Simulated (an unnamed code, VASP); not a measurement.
# KCuI2 (CuAu-ordered zincblende type (invented)) in two plane-wave programs, part 2 of 3

Wanted: the spread between two codes on one cell, functional and k mesh. The cell is generated by rule, not measured, and may not be a known phase. The cell is taken from a series of runs on this material, whose earlier steps may have relaxed, scaled, displaced or heated it; both programs get it as it stands.

VASP 6.6.1 and the unnamed code.

So far: Starting point; the unnamed code: zone-centre phonons, PBE.

### Step 3. VASP: zone-centre phonons, PBE

Level of this step: PBE; plane waves and PAW (K_sv, Cu, I); invented cell (VASP).

The same cell, functional and mesh now go to VASP, with its own data sets.

Lines of VASP's logs that name or quote its potential files are left out.

INCAR reads:

```
SYSTEM = KCuI2
PREC = Accurate
ENCUT = 600
EDIFF = 1E-08
NELM = 120
ISMEAR = 0
SIGMA = 0.01
LREAL = .FALSE.
ALGO = Normal
GGA = PE
NBANDS = 23
LASPH = .TRUE.
LORBIT = 11
LWAVE = .FALSE.
LCHARG = .FALSE.
ISIF = 2
IBRION = 8
LEPSILON = .TRUE.
GGA_COMPAT = .FALSE.
EFERMI = MIDGAP
KPAR = 2
```

POSCAR reads:

```
KCuI2
1.0
    4.6478592486      0.0000000000      0.0000000000
    0.0000000000      4.6478592486      0.0000000000
    0.0000000000      0.0000000000      7.6402745577
K Cu I
1 1 2
Direct
    0.0000000000      0.0000000000      0.0000000000
    0.5000000000      0.5000000000      0.5000000000
    0.0000000000      0.5000000000      0.3227754594
    0.5000000000      0.0000000000      0.6772245406
```

KPOINTS reads:

```
Automatic mesh
0
Gamma
6 6 4
0 0 0
```

Potentials, in the order of the species: K_sv, Cu and I (PBE family, release 64).

Started as:

```sh
> mpirun -np 2 vasp_std
```

What it wrote:

```text
[banner, memory and clock lines left out]
running    2 mpi-ranks, on    1 nodes
 distrk:  each k-point on    1 cores,    2 groups
 distr:  one band on    1 cores,    1 groups

 POSCAR found type information on POSCAR K CuI
 POSCAR found :  3 types and       4 ions
 LDA part: xc-table for (Slater+PW92), standard interpolation
 POSCAR, INCAR and KPOINTS ok, starting setup
 FFT: planning ... GRIDC
 FFT: planning ... GRID_SOFT
 FFT: planning ... GRID
 WAVECAR not read
 entering main loop
       N       E                     dE             d eps       ncg     rms          rms(c)
DAV:   1     0.266231309426E+03    0.26623E+03   -0.14586E+04  1380   0.149E+03
DAV:   2     0.185047783558E+02   -0.24773E+03   -0.23411E+03  1394   0.317E+02
DAV:   3    -0.937357605037E+01   -0.27878E+02   -0.27538E+02  1832   0.111E+02
DAV:   4    -0.109614129227E+02   -0.15878E+01   -0.15832E+01  2219   0.244E+01
DAV:   5    -0.110180506142E+02   -0.56638E-01   -0.56617E-01  2044   0.449E+00    0.550E+00
DAV:   6    -0.108191154936E+02    0.19894E+00   -0.44140E+00  1912   0.386E+01    0.373E+00
DAV:   7    -0.106586101330E+02    0.16051E+00   -0.12054E+00  1926   0.308E+01    0.241E+00
DAV:   8    -0.106692259330E+02   -0.10616E-01   -0.20121E-01  2218   0.379E+00    0.983E-01
DAV:   9    -0.106670434942E+02    0.21824E-02   -0.90759E-02  2101   0.663E+00    0.224E-01
DAV:  10    -0.106705409508E+02   -0.34975E-02   -0.10496E-02  2112   0.188E+00    0.111E-01
DAV:  11    -0.106721313641E+02   -0.15904E-02   -0.28110E-03  1779   0.592E-01    0.733E-02
DAV:  12    -0.106722898665E+02   -0.15850E-03   -0.40024E-04  2069   0.334E-01    0.308E-02
DAV:  13    -0.106723302514E+02   -0.40385E-04   -0.93009E-05  2020   0.119E-01    0.140E-02
DAV:  14    -0.106723372126E+02   -0.69612E-05   -0.12561E-05  1751   0.208E-02    0.363E-03
DAV:  15    -0.106723391814E+02   -0.19688E-05   -0.33673E-06  2061   0.364E-02    0.383E-03
DAV:  16    -0.106723391801E+02    0.12951E-08   -0.82772E-07  2176   0.180E-02    0.199E-03
DAV:  17    -0.106723391854E+02   -0.52614E-08   -0.19726E-07  2181   0.649E-03    0.438E-04
DAV:  18    -0.106723392339E+02   -0.48518E-07   -0.17774E-08  1438   0.810E-04    0.253E-04
DAV:  19    -0.106723392354E+02   -0.14738E-08   -0.21125E-09  1222   0.766E-04
   1 F= -.10672339E+02 E0= -.10672339E+02  d E =0.000000E+00
 Linear response reoptimize wavefunctions to high precision
DAV:   1    -0.106723392319E+02    0.35097E-08   -0.16721E-09  1278   0.292E-04
DAV:   2    -0.106723392319E+02   -0.20464E-10   -0.43392E-10  1173   0.231E-04
 Linear response G [H, r] |phi>, progress :
  Direction:   1
       N       E                     dE             d eps       ncg     rms
RMM:   1    -0.121498035280E+03   -0.12150E+03    0.49288E+02  2557   0.177E+02
RMM:   2    -0.111071323125E+03    0.10427E+02   -0.43646E+01  2220   0.543E+01
RMM:   3    -0.113922206533E+03   -0.28509E+01   -0.14049E+01  2997   0.174E+01
RMM:   4    -0.114238166546E+03   -0.31596E+00   -0.19237E+00  3230   0.579E+00
RMM:   5    -0.114310139525E+03   -0.71973E-01   -0.44380E-01  3416   0.225E+00
RMM:   6    -0.114324244344E+03   -0.14105E-01   -0.10852E-01  3482   0.103E+00
RMM:   7    -0.114329359845E+03   -0.51155E-02   -0.30929E-02  3533   0.504E-01
RMM:   8    -0.114330629303E+03   -0.12695E-02   -0.89383E-03  3571   0.271E-01
RMM:   9    -0.114331181067E+03   -0.55176E-03   -0.30845E-03  3574   0.147E-01
RMM:  10    -0.114331341587E+03   -0.16052E-03   -0.91378E-04  3528   0.863E-02
RMM:  11    -0.114331425469E+03   -0.83882E-04   -0.32099E-04  3475   0.509E-02
RMM:  12    -0.114331451211E+03   -0.25742E-04   -0.21015E-04  3459   0.325E-02
RMM:  13    -0.114331466841E+03   -0.15630E-04   -0.44209E-04  3402   0.218E-02
RMM:  14    -0.114331472799E+03   -0.59583E-05    0.14467E-04  3392   0.160E-02
RMM:  15    -0.114331468964E+03    0.38351E-05   -0.19190E-04  3329   0.125E-02
RMM:  16    -0.114331477828E+03   -0.88633E-05    0.16172E-04  3277   0.102E-02
RMM:  17    -0.114331477596E+03    0.23142E-06   -0.41098E-05  3239   0.889E-03
RMM:  18    -0.114331479375E+03   -0.17790E-05    0.47507E-05  3197   0.804E-03
RMM:  19    -0.114331480311E+03   -0.93581E-06   -0.95596E-05  3074   0.749E-03
RMM:  20    -0.114331480885E+03   -0.57356E-06   -0.95967E-06  2979   0.715E-03
RMM:  21    -0.114331481305E+03   -0.42009E-06   -0.78285E-05  2921   0.694E-03
RMM:  22    -0.114331481122E+03    0.18239E-06   -0.91163E-05  2895   0.677E-03
RMM:  23    -0.114331481127E+03   -0.43175E-08   -0.15585E-04  2866   0.668E-03
 Linear response G [H, r] |phi>, progress :
  Direction:   2
       N       E                     dE             d eps       ncg     rms
RMM:   1    -0.126756043852E+03   -0.12676E+03    0.46661E+02  2409   0.181E+02
RMM:   2    -0.125710480562E+03    0.10456E+01   -0.32888E+01  2189   0.517E+01
RMM:   3    -0.129174353559E+03   -0.34639E+01   -0.13331E+01  2899   0.172E+01
RMM:   4    -0.129480346804E+03   -0.30599E+00   -0.17530E+00  3109   0.552E+00
[...]
RMM:  10    -0.331050397962E+00   -0.47235E-06   -0.89600E-07  5185   0.154E-03    0.118E-04
RMM:  11    -0.331049860292E+00    0.53767E-06    0.36255E-07  5333   0.857E-04    0.843E-05
RMM:  12    -0.331049020765E+00    0.83953E-06   -0.24965E-08  5262   0.558E-04    0.397E-05
RMM:  13    -0.331048999754E+00    0.21011E-07    0.17611E-08  5219   0.386E-04    0.268E-05
[...]
RMM:   7    -0.249858041905E+00   -0.12298E-05    0.63607E-08  4837   0.330E-03    0.109E-03
RMM:   8    -0.249857031642E+00    0.10103E-05   -0.26590E-07  4649   0.195E-03    0.278E-04
RMM:   9    -0.249856812348E+00    0.21929E-06   -0.15420E-07  4511   0.136E-03    0.199E-04
RMM:  10    -0.249856961836E+00   -0.14949E-06   -0.17220E-08  4900   0.739E-04    0.111E-04
RMM:  11    -0.249857468856E+00   -0.50702E-06   -0.70732E-09  5107   0.375E-04    0.473E-05
RMM:  12    -0.249857659190E+00   -0.19033E-06   -0.10058E-08  5412   0.196E-04    0.354E-05
RMM:  13    -0.249857731257E+00   -0.72067E-07   -0.13890E-08  5473   0.111E-04    0.141E-05
RMM:  14    -0.249857765985E+00   -0.34728E-07   -0.69413E-09  5301   0.834E-05    0.378E-06
RMM:  15    -0.249857737137E+00    0.28848E-07   -0.41265E-09  5427   0.674E-05    0.228E-06
RMM:  16    -0.249857726054E+00    0.11083E-07   -0.34294E-09  5398   0.609E-05    0.105E-06
RMM:  17    -0.249857724030E+00    0.20242E-08   -0.38614E-09  5195   0.574E-05    0.882E-07
 first order change of Fermi-energy   0.12003E-01
 force on displaced ion       2 direction 3 :   0.000   0.000  -1.777
 Born effective charge ion    2 direction 3 :   0.000   0.000   0.654
 Linear response progress:
  Degree of freedom:   5/  7
       N       E                     dE             d eps       ncg     rms          rms(c)
RMM:   1    -0.844895071255E-01   -0.84490E-01    0.88913E-02  5658   0.136E+00
RMM:   2    -0.840250253686E-01    0.46448E-03   -0.59610E-03  4270   0.616E-01    0.837E-02
RMM:   3    -0.845619283761E-01   -0.53690E-03   -0.19613E-03  4675   0.205E-01    0.594E-02
RMM:   4    -0.846626079820E-01   -0.10068E-03   -0.16194E-04  4964   0.638E-02    0.562E-02
RMM:   5    -0.848920071023E-01   -0.22940E-03   -0.71595E-05  4732   0.414E-02    0.104E-02
RMM:   6    -0.848677999273E-01    0.24207E-04   -0.58705E-06  5362   0.130E-02    0.331E-03
RMM:   7    -0.848499520307E-01    0.17848E-04   -0.14479E-06  5358   0.579E-03    0.146E-03
RMM:   8    -0.848576824470E-01   -0.77304E-05   -0.26699E-07  5833   0.232E-03    0.517E-04
RMM:   9    -0.848589071030E-01   -0.12247E-05   -0.21334E-08  5601   0.113E-03    0.151E-04
RMM:  10    -0.848593094278E-01   -0.40232E-06    0.50990E-09  5755   0.677E-04    0.106E-04
RMM:  11    -0.848593531272E-01   -0.43699E-07   -0.19975E-08  6240   0.357E-04    0.697E-05
RMM:  12    -0.848592537031E-01    0.99424E-07   -0.63155E-09  6288   0.206E-04    0.138E-05
RMM:  13    -0.848593036027E-01   -0.49900E-07   -0.79170E-09  6309   0.137E-04    0.694E-06
RMM:  14    -0.848592942916E-01    0.93112E-08   -0.77102E-09  6469   0.109E-04    0.278E-06
 first order change of Fermi-energy   0.75074E-04
 force on displaced ion       3 direction 1 :  -2.325   0.000  -0.000
 Born effective charge ion    3 direction 1 :  -1.540   0.000  -0.000
 Linear response progress:
  Degree of freedom:   6/  7
       N       E                     dE             d eps       ncg     rms          rms(c)
RMM:   1    -0.862181512077E-01   -0.86218E-01    0.56506E-02  6352   0.961E-01
RMM:   2    -0.852537241222E-01    0.96443E-03   -0.28848E-03  4307   0.409E-01    0.907E-02
RMM:   3    -0.855526266454E-01   -0.29890E-03   -0.78322E-04  5084   0.141E-01    0.292E-02
RMM:   4    -0.856625541597E-01   -0.10993E-03   -0.89879E-05  5550   0.454E-02    0.239E-02
RMM:   5    -0.857783583076E-01   -0.11580E-03   -0.17533E-05  5494   0.184E-02    0.483E-03
RMM:   6    -0.858097220028E-01   -0.31364E-04   -0.36685E-06  6000   0.729E-03    0.346E-03
RMM:   7    -0.858027362318E-01    0.69858E-05   -0.63579E-07  6208   0.277E-03    0.559E-04
RMM:   8    -0.858022532927E-01    0.48294E-06   -0.11385E-07  6122   0.123E-03    0.664E-04
RMM:   9    -0.858026611474E-01   -0.40785E-06   -0.28855E-08  6145   0.621E-04    0.222E-04
RMM:  10    -0.858028962802E-01   -0.23513E-06   -0.18456E-08  6026   0.347E-04    0.493E-05
RMM:  11    -0.858029638906E-01   -0.67610E-07   -0.13253E-08  6228   0.223E-04    0.122E-04
RMM:  12    -0.858028541260E-01    0.10976E-06   -0.23720E-08  6203   0.152E-04    0.176E-05
RMM:  13    -0.858028415738E-01    0.12552E-07   -0.26242E-08  6575   0.117E-04    0.106E-05
RMM:  14    -0.858028403973E-01    0.11766E-08   -0.73158E-09  6464   0.101E-04    0.121E-05
 first order change of Fermi-energy   0.28704E-04
 force on displaced ion       3 direction 2 :   0.000  -1.654  -0.000
 Born effective charge ion    3 direction 2 :   0.000  -0.770   0.000
 Linear response progress:
  Degree of freedom:   7/  7
       N       E                     dE             d eps       ncg     rms          rms(c)
RMM:   1    -0.969685007568E-01   -0.96969E-01    0.70352E-02  4993   0.128E+00
RMM:   2    -0.962038274601E-01    0.76467E-03   -0.31105E-03  3671   0.515E-01    0.119E-01
RMM:   3    -0.966330225613E-01   -0.42920E-03   -0.17686E-03  3975   0.241E-01    0.544E-02
RMM:   4    -0.967253439918E-01   -0.92321E-04   -0.22286E-04  4216   0.102E-01    0.456E-02
RMM:   5    -0.968017201791E-01   -0.76376E-04   -0.55601E-05  3866   0.744E-02    0.231E-02
RMM:   6    -0.968569640528E-01   -0.55244E-04   -0.33398E-05  4234   0.432E-02    0.535E-03
RMM:   7    -0.968419079295E-01    0.15056E-04   -0.13996E-05  5037   0.155E-02    0.622E-03
RMM:   8    -0.968406612827E-01    0.12466E-05   -0.22175E-06  5088   0.586E-03    0.475E-03
RMM:   9    -0.968235790305E-01    0.17082E-04   -0.79857E-07  4089   0.561E-03    0.347E-03
RMM:  10    -0.968258003842E-01   -0.22214E-05   -0.21295E-07  4637   0.315E-03    0.230E-03
RMM:  11    -0.968250525450E-01    0.74784E-06   -0.15531E-07  5326   0.151E-03    0.599E-04
RMM:  12    -0.968244391208E-01    0.61342E-06   -0.17964E-08  5324   0.690E-04    0.579E-04
RMM:  13    -0.968244234319E-01    0.15689E-07    0.44542E-09  4995   0.405E-04    0.626E-04
RMM:  14    -0.968245026008E-01   -0.79169E-07    0.69656E-09  5299   0.264E-04    0.197E-04
RMM:  15    -0.968244869576E-01    0.15643E-07    0.21519E-08  5606   0.162E-04    0.984E-05
RMM:  16    -0.968243983726E-01    0.88585E-07   -0.55592E-09  5077   0.134E-04    0.684E-05
RMM:  17    -0.968243824830E-01    0.15890E-07    0.96361E-09  5283   0.111E-04    0.163E-05
RMM:  18    -0.968243818698E-01    0.61315E-09    0.12171E-08  5694   0.960E-05    0.757E-06
 first order change of Fermi-energy   0.29352E+00
 force on displaced ion       3 direction 3 :   0.000   0.000  -3.062
 Born effective charge ion    3 direction 3 :   0.000   0.000  -1.110
 Born effective charges drift removed
 Linear response finished
```

Hardware: 2 MPI ranks of AMD EPYC 9R45 (Zen 5), shared host.

(Continued in part 3 of 3.)

[Lines on the potential files, build, host, timing and source positions are cut from VASP's logs without a mark.]

[Logs are printed without paths, hosts, clocks, repeated set-up lines and the standing remarks that a program may print on its own settings, such as how far it seeks lower states.]

[Hosts, paths, dates, database ids (printed as entryN), source tags and the programs' standing remarks are cut or masked in the printed files.]

[VASP runs that did not converge can be left out without a line of their own.]
